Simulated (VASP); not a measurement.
Level of theory: PBE GGA, VASP's PBE PAW potentials (set 64) (plane waves; VASP).

The input files of a VASP run:

KPOINTS:
```
k-points along high-symmetry lines
15
Line-mode
Reciprocal
  0.000000   0.000000   0.000000 ! GAMMA
  0.000000   0.500000   0.000000 ! X

  0.000000   0.500000   0.000000 ! X
  0.500000   0.500000   0.000000 ! M

  0.500000   0.500000   0.000000 ! M
  0.000000   0.000000   0.000000 ! GAMMA

  0.000000   0.000000   0.000000 ! GAMMA
  0.500000   0.500000   0.500000 ! R

  0.500000   0.500000   0.500000 ! R
  0.000000   0.500000   0.000000 ! X

  0.500000   0.500000   0.500000 ! R
  0.500000   0.500000   0.000000 ! M
```

### POSCAR
```
Hg3ZnSe4
6.1321460
  1.0000000692   0.0000000000   0.0000000000
  0.0000000000   1.0000000692   0.0000000000
  0.0000000000   0.0000000000   1.0000000692
Zn Se Hg
1 4 3
Direct
  1.0000000000   0.0000000000   1.0000000000
  0.2360359848   0.2360359848   0.2360359848
  0.7639640152   0.7639640152   0.2360359848
  0.7639640152   0.2360359848   0.7639640152
  0.2360359848   0.7639640152   0.7639640152
  0.5000000000   0.5000000000   0.0000000000
  0.5000000000   1.0000000000   0.5000000000
  1.0000000000   0.5000000000   0.5000000000
```

### INCAR
```
ALGO = Normal
EDIFF = 1E-6
ENCUT = 400
GGA = PE
ICHARG = 11
ISMEAR = 0
LASPH = .True.
LCHARG = .False.
LMAXMIX = 6
LREAL = .False.
LWAVE = .False.
NELM = 100
PREC = Accurate
SIGMA = 0.05
SYSTEM = Hg3ZnSe4
```

POTCAR, in this order: Zn Se Hg (PBE.64 set). Program: vasp_std. Read from the step before: CHGCAR.

Output of the run:

OSZICAR:
```
       N       E                     dE             d eps       ncg     rms          rms(c)
DAV:   1     0.495094767514E+03    0.49509E+03   -0.28704E+04  7740   0.130E+03
DAV:   2     0.234273881936E+02   -0.47167E+03   -0.45909E+03  8454   0.339E+02
DAV:   3    -0.164880791257E+02   -0.39915E+02   -0.39444E+02  8981   0.102E+02
DAV:   4    -0.172965685665E+02   -0.80849E+00   -0.80279E+00  8637   0.148E+01
DAV:   5    -0.173054705579E+02   -0.89020E-02   -0.88958E-02  8916   0.141E+00
DAV:   6    -0.173056154029E+02   -0.14484E-03   -0.14482E-03  8651   0.172E-01
DAV:   7    -0.173056187014E+02   -0.32985E-05   -0.32983E-05  8781   0.220E-02
DAV:   8    -0.173056187944E+02   -0.92919E-07   -0.92911E-07  6100   0.342E-03
   1 F= -.17305619E+02 E0= -.17303664E+02  d E =-.390868E-02
```

**OUTCAR**
```
 val. band max:        0.9993787042   @ k =   0.0000   0.0000   0.0000

 cond. band min:       1.0685303773   @ k =   0.0000   0.0357   0.0000



 k-point     1 :       0.0000    0.0000    0.0000
  band No.  band energies     occupation
      1     -11.8760      2.00000
      2     -11.2476      2.00000
      3     -11.2476      2.00000
      4     -11.2476      2.00000
      5      -5.5831      2.00000
      6      -5.5831      2.00000
      7      -5.5831      2.00000
      8      -5.4786      2.00000
      9      -5.4786      2.00000
     10      -5.3795      2.00000
     11      -5.3191      2.00000
     12      -5.3191      2.00000
     13      -5.3191      2.00000
     14      -5.1522      2.00000
     15      -5.1522      2.00000
     16      -5.1221      2.00000
     17      -5.1221      2.00000
     18      -5.1221      2.00000
     19      -4.9469      2.00000
     20      -4.9469      2.00000
     21      -4.8858      2.00000
     22      -4.8144      2.00000
     23      -4.8144      2.00000
     24      -4.8144      2.00000
     25      -3.7004      2.00000
     26      -3.5388      2.00000
     27      -3.5387      2.00000
     28      -1.0210      2.00000
     29      -1.0210      2.00000
     30      -1.0210      2.00000
     31      -0.8413      2.00000
     32      -0.8413      2.00000
     33      -0.8413      2.00000
     34       0.4565      2.00000
     35       0.9994      1.59104
     36       0.9994      1.59104
     37       0.9994      1.59104
     38       3.4481      0.00000
     39       3.4481      0.00000
     40       4.2598      0.00000
     41       4.2598      0.00000
     42       4.2598      0.00000
     43       4.9181      0.00000

 k-point     2 :       0.0000    0.0357    0.0000
  band No.  band energies     occupation
      1     -11.8743      2.00000
      2     -11.2496      2.00000
      3     -11.2476      2.00000
      4     -11.2476      2.00000
      5      -5.5831      2.00000
      6      -5.5823      2.00000
...
```

The density is held fixed in this step, so its total energy and stress have no physical meaning. Unless said otherwise, spin-orbit coupling is left out, though it shifts the bands of the heavy elements here.

The band edges printed at the top of the OUTCAR don't mean a gap: bands 35 to 37 meet at Γ and are partly filled there, so the gap is zero at this level. The printed conduction band minimum is only the next k-point on the path.

The structure was generated: Hg3ZnSe4 was put into an ordered model structure (P-43m), which need not be its known phase. It was relaxed first, which changed the volume by +8 %.
